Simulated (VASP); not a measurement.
LiFeSe2Cl6: single point with PBE

The system is LiFeSe2Cl6.

```
Se Fe Cl Li
1.0
     0.00000    4.83591    4.83591
     4.83591    0.00000    4.83591
     4.83591    4.83591    0.00000
Se Fe Cl Li
2 1 6 1
Direct
  0.75000 0.75000 0.75000
  0.25000 0.25000 0.25000
  0.00000 0.00000 0.00000
  0.76960 0.76960 0.23040
  0.23040 0.23040 0.76960
  0.23040 0.76960 0.76960
  0.76960 0.23040 0.23040
  0.76960 0.23040 0.76960
  0.23040 0.76960 0.23040
  0.50000 0.50000 0.50000
```

The cell was built by a generator and needn't be a form met in nature.

```yaml
Program: VASP 6.6.1
Task: single point
Functional: PBE
Potentials_or_basis: VASP PAW PBE potentials, release 64 (Se, Fe, Cl, Li_sv)
Cutoff: 520 eV
k_mesh: 4 × 4 × 4
Occupations: fermi-dirac, width 0.1 eV
Spin: no spin polarisation
```

```json
{"Largest force": "0.164 eV/Å", "Band gap on the k mesh": "none (metal or under the smearing width)"}
```

Forces in eV/Å, atoms in the order of the input:
```
Se   0.000  0.000  0.000
Se   0.000  0.000  0.000
Fe   0.000  0.000  0.000
Cl   0.000  0.000 -0.164
Cl   0.000  0.000  0.164
Cl  -0.164  0.000  0.000
Cl   0.164  0.000  0.000
Cl   0.000 -0.164  0.000
Cl   0.000  0.164  0.000
Li   0.000  0.000  0.000
```

Levels at points of the mesh, in eV from the Fermi level:
| k point | band 30 | band 31 | band 32 | band 33 | band 34 | band 35 |
| --- | --- | --- | --- | --- | --- | --- |
| (0.00, 0.00, 0.00) | -1.05 | 0.33 | 0.33 | 0.33 | 0.69 | 0.69 |
| (0.50, 0.00, 0.00) | -0.75 | -0.72 | -0.36 | 0.25 | 0.25 | 0.42 |
| (0.50, 0.50, 0.00) | -0.56 | -0.52 | -0.52 | 0.11 | 0.11 | 0.12 |

Run time: 4.7 min on 1 thread of Intel(R) Xeon(R) Platinum 8488C (Sapphire Rapids), on a shared host, peak memory 0.43 GiB.

Caveat: an odd number of electrons without spin polarisation forces a metal; a magnetic or distorted state may lie lower; the run has no spin polarisation; semilocal functionals often make such compounds metallic where correlation or magnetic order opens a gap, which also shifts bond lengths. Spin polarisation is off, so any magnetic state and its effect on volume and gap are missing.
